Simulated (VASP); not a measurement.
Computed with PBE GGA, VASP's PBE PAW potentials (set 64) (plane waves; VASP 6.6.1).

The input files of a VASP run:

**INCAR**
```
SYSTEM=ZnSiP2
PREC=Accurate; ENCUT=300; LREAL=.FALSE.
LASPH=.TRUE.
EDIFF=1E-6; NELM=100; ALGO=Normal
LMAXMIX=4
ISMEAR=-1; SIGMA=0.05
GGA=PE
ISIF=2
LWAVE=.FALSE.; LCHARG=.FALSE.
```

**KPOINTS**
```
Regular mesh
0
G
 3 3 4
```

POSCAR:
```
ZnSiP2
6.4674880
 -0.4174727499   0.4174727499   0.8071139830
  0.4174727499  -0.4174727499   0.8071139830
  0.4174727499   0.4174727499  -0.8071139830
Zn Si P
2 2 4
Direct
 -0.0068210000  -0.0028100000  -0.0093010000
  0.7548010000   0.2540440000   0.5036760000
  0.4993580000   0.5011040000   0.0075560000
  0.2634710000   0.7517470000   0.5126490000
  0.8738960000   0.8584560000   0.4849520000
  0.1431000000   0.6152330000   0.0029920000
  0.3721810000   0.3931990000   0.5172120000
  0.6000140000   0.1290280000   0.9802640000
```

POTCAR, in this order: Zn Si P (PBE.64 set). Program: vasp_std.

The run wrote:

OSZICAR:
```
       N       E                     dE             d eps       ncg     rms          rms(c)
DAV:   1     0.237377101973E+03    0.23738E+03   -0.16901E+04  1178   0.114E+03
DAV:   2    -0.162816047918E+02   -0.25366E+03   -0.24750E+03  1290   0.276E+02
DAV:   3    -0.378275258044E+02   -0.21546E+02   -0.21331E+02  1416   0.873E+01
DAV:   4    -0.383412869142E+02   -0.51376E+00   -0.51270E+00  1402   0.141E+01
DAV:   5    -0.383541930420E+02   -0.12906E-01   -0.12903E-01  1494   0.214E+00    0.121E+01
DAV:   6    -0.370492401495E+02    0.13050E+01   -0.38310E+00  1591   0.509E+01    0.821E+00
DAV:   7    -0.370107531553E+02    0.38487E-01   -0.31214E+00  1332   0.994E+00    0.367E+00
DAV:   8    -0.369985085283E+02    0.12245E-01   -0.75868E-02  1664   0.235E+00    0.154E+00
DAV:   9    -0.369957463847E+02    0.27621E-02   -0.33792E-02  1584   0.234E+00    0.214E-01
DAV:  10    -0.369955076121E+02    0.23877E-03   -0.35697E-03  1760   0.101E+00    0.148E-01
DAV:  11    -0.369957477181E+02   -0.24011E-03   -0.89878E-04  1596   0.362E-01    0.755E-02
DAV:  12    -0.369958042580E+02   -0.56540E-04   -0.13202E-04  1423   0.255E-01    0.289E-02
DAV:  13    -0.369958178249E+02   -0.13567E-04   -0.52136E-05  1508   0.664E-02    0.102E-02
DAV:  14    -0.369958205135E+02   -0.26886E-05   -0.10522E-05  1437   0.316E-02    0.664E-03
DAV:  15    -0.369958208011E+02   -0.28758E-06   -0.12307E-06   988   0.108E-02
   1 F= -.36995821E+02 E0= -.36995821E+02  d E =-.358107E-06
```

**OUTCAR**
```
------------------------ aborting loop because EDIFF is reached ----------------------------------------
  FORCE on cell =-STRESS in cart. coord.  units (eV):
  Direction    XX          YY          ZZ          XY          YZ          ZX
  --------------------------------------------------------------------------------------
  Total        1.4805886      1.5385660      1.8111167     -0.5002450      0.4417256      0.9945234
  in kB       15.5842883     16.1945425     19.0633398     -5.2654474      4.6494875     10.4680923
  external PRESSURE =      16.9473902 kB  Pullay stress =       0.0000000 kB
  volume of cell :      152.22
      direct lattice vectors                 reciprocal lattice vectors
    -2.700000000  2.700000000  5.220000000     0.000000000  0.185185185  0.095785441
     2.700000000 -2.700000000  5.220000000     0.185185185  0.000000000  0.095785441
     2.700000000  2.700000000 -5.220000000     0.185185185  0.185185185  0.000000000
 POSITION                                       TOTAL-FORCE (eV/Angst)
 -----------------------------------------------------------------------------------
      2.68572      2.66406      5.21828         0.179537      0.223462     -0.095216
      0.00788      2.71197      2.63698        -0.150036     -0.214951     -0.385879
      0.02512      0.01569      5.18297        -0.382013     -0.173903      0.990703
      2.70250      0.06581      2.62341        -0.288623     -1.266512     -0.212056
      1.26768      1.35106      6.51143        -0.324722      0.042824      0.418507
      1.28284     -1.26668      3.94288         1.335787      0.107153     -0.612605
      1.45322      1.33972      1.29544        -0.186590      0.481164     -0.185745
      1.37505      3.91838     -1.31138        -0.183340      0.800763      0.082292
 -----------------------------------------------------------------------------------
    total drift:                               -0.000623      0.000333      0.001179
  FREE ENERGIE OF THE ION-ELECTRON SYSTEM (eV)
  ---------------------------------------------------
  free  energy   TOTEN  =       -36.9958208011 eV

  energy  without entropy=      -36.9958204429  energy(sigma->0) =      -36.99582062
```
(Selected blocks of OUTCAR.)

**OUTCAR**
```
 val. band max:        4.6440711466   @ k =   0.0000   0.0000   0.0000

 cond. band min:       5.8689117568   @ k =   0.0000   0.0000   0.0000


 Fermi energy:         5.2570366754

 k-point     1 :       0.0000    0.0000    0.0000
  band No.  band energies     occupation
      1      -8.4646      2.00000
      2      -5.6373      2.00000
      3      -5.5107      2.00000
      4      -5.4488      2.00000
      5      -3.9854      2.00000
      6      -2.1998      2.00000
      7      -2.1385      2.00000
      8      -2.1310      2.00000
      9      -2.1252      2.00000
     10      -2.0031      2.00000
     11      -1.9932      2.00000
     12      -1.9592      2.00000
     13      -1.8749      2.00000
     14      -1.8626      2.00000
     15      -1.8361      2.00000
     16      -1.6526      2.00000
     17      -0.1281      2.00000
     18       0.1789      2.00000
     19       0.2533      2.00000
     20       0.5897      2.00000
     21       1.0803      2.00000
     22       2.2254      2.00000
     23       2.2515      2.00000
     24       4.3655      2.00000
     25       4.4377      2.00000
     26       4.6441      1.99999
     27       5.8689      0.00001
     28       6.4188      0.00000
     29       7.1499      0.00000
     30       7.7542      0.00000
     31       7.9712      0.00000

 k-point     2 :       0.3333    0.0000   -0.0000
  band No.  band energies     occupation
      1      -8.0207      2.00000
      2      -6.3585      2.00000
      3      -5.8901      2.00000
      4      -5.6326      2.00000
      5      -3.3246      2.00000
      6      -2.4583      2.00000
      7      -2.1947      2.00000
      8      -2.1405      2.00000
      9      -2.1330      2.00000
     10      -2.0635      2.00000
     11      -2.0032      2.00000
     12      -1.9752      2.00000
     13      -1.9148      2.00000
     14      -1.8785      2.00000
     15      -1.6912      2.00000
     16      -1.0100      2.00000
     17      -0.0927      2.00000
...
```

At this cut-off the stress carries a Pulay error, which pulls relaxed volumes low.

The structure is a typed ZnSiP2 crystal. The cell was not relaxed at this level, atoms are displaced from their ideal sites. The k-mesh is coarse (spacing up to 0.44 per Å, 2π included), so the numbers may not be converged in it.
